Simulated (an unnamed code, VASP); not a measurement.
## Two plane-wave programs on EuIr

INCAR

```
PREC     = Accurate       # precision mode
ENCUT    = 600            # plane-wave cutoff, eV
EDIFF    = 1E-7           # SCF threshold, eV
ISMEAR   = -1             # smearing method
SIGMA    = 0.1            # smearing width, eV
LREAL    = F              # projectors in reciprocal space
LASPH    = T              # aspherical terms in the spheres
NELM     = 150            # most SCF steps
ALGO     = Normal         # electronic algorithm
ISIF     = 3              # what is computed and relaxed
LWAVE    = F              # write WAVECAR
LCHARG   = F              # write CHGCAR
ISPIN    = 2              # spin polarisation
MAGMOM   = 6.3 6.3 -0.4 -0.4 # initial moments
LORBIT   = 11             # projections on sites
LMAXMIX  = 6              # l up to which the mixer works
GGA      = PE             # functional
IBRION   = 2              # ionic algorithm
NSW      = 60             # ionic steps
EDIFFG   = -0.01          # ionic threshold
```

The input KPOINTS:

```
Automatic mesh
0
Gamma
  6 6 3
```

File POSCAR:

```
EuIr
1.0
    0.0000000000      2.7785423400      2.7785423400
    2.7785423400      0.0000000000      2.7785423400
    5.5570846800      5.5570846800      0.0000000000
Eu Ir
2 2
Direct
    0.0000000000      0.0000000000      0.0000000000
    0.0000000000      0.0000000000      0.5000000000
    0.5000000000      0.5000000000      0.2500000000
    0.5000000000      0.5000000000      0.7500000000
```

Input for the unnamed code:

```yaml
crystal:
  lattice:
    - [0.0, 2.77854234, 2.77854234]
    - [2.77854234, 0.0, 2.77854234]
    - [5.55708468, 5.55708468, 0.0]
  atoms:
    - { symbol: Eu, position: [0.0, 0.0, 0.0], spin: 6.3 }
    - { symbol: Eu, position: [0.0, 0.0, 0.5], spin: 6.3 }
    - { symbol: Ir, position: [0.5, 0.5, 0.25], spin: -0.4 }
    - { symbol: Ir, position: [0.5, 0.5, 0.75], spin: -0.4 }
kpoints:
  mp_grid: { grid: [6, 6, 3], shift: [0, 0, 0] }
magnetization:
  spin_polarized: true
scf:
  occupations: { method: fermi_dirac }
  eigensolver: { kind: davidson }
hamiltonian:
  pseudopotentials: { kind: paw }
  xc: pbe
basis:
  ecutwfc: 420
  precision: f64
output:
  forces: true
  stress: true
  eigenvalues: true
  write_density: true
  write_potential: true
  elf: true
  volumetric_format: npy
relax:
  max_steps: 40
  cell: {}
```

The cell was built by a generator and needn't be a form met in nature.

Alike in both runs: task relaxation of cell and atoms; functional PBE; k mesh 6 × 6 × 3; collinear spin.

```csv
,VASP,unnamed code
version,VASP 6.6.1,unnamed code
potentials or method,"VASP PAW PBE potentials, release 64 (Eu, Ir)",PAW plane waves
plane-wave cutoff (eV),600,420
occupations,"fermi-dirac, width 0.1 eV",fermi-dirac
valence electrons in the cell,52,68
```

The unnamed code gave:

| Quantity | Value |
| --- | --- |
| gap on the k mesh at the Fermi level, each at its own relaxed structure (eV) | none |
| net moment per atom (μB) | 2.99 |
| size of the moment on the site where the two differ most (μB) | 6.36 |
| relaxed volume (Å³/atom) | 24.18 |
| relaxed cell length with the largest relative difference (Å) | 8.179 |
| energy change over the relaxation (meV/atom) | -83 |

Problem. Which values does VASP return?

Solution. gap on the k mesh at the Fermi level, each at its own relaxed structure (eV): none; net moment per atom (μB): 2.99; size of the moment on the site where the two differ most (μB): 6.26; relaxed volume (Å³/atom): 24.23; relaxed cell length with the largest relative difference (Å): 8.185; energy change over the relaxation (meV/atom): -88.

Site moments also hang on the region over which each program counts them. A gap of «none» marks a metal or a gap that the smearing closes. The two sets of potentials don't hold the same shells in valence. The unnamed code warned: «given_moment_on_shells».

Caveats: without U or exact exchange the f levels are misplaced, which can close gaps and shift moments and volumes. The state reached can hang on the start; a lower one may exist. The runs have no spin-orbit coupling, so splittings on Eu, Ir are missing.
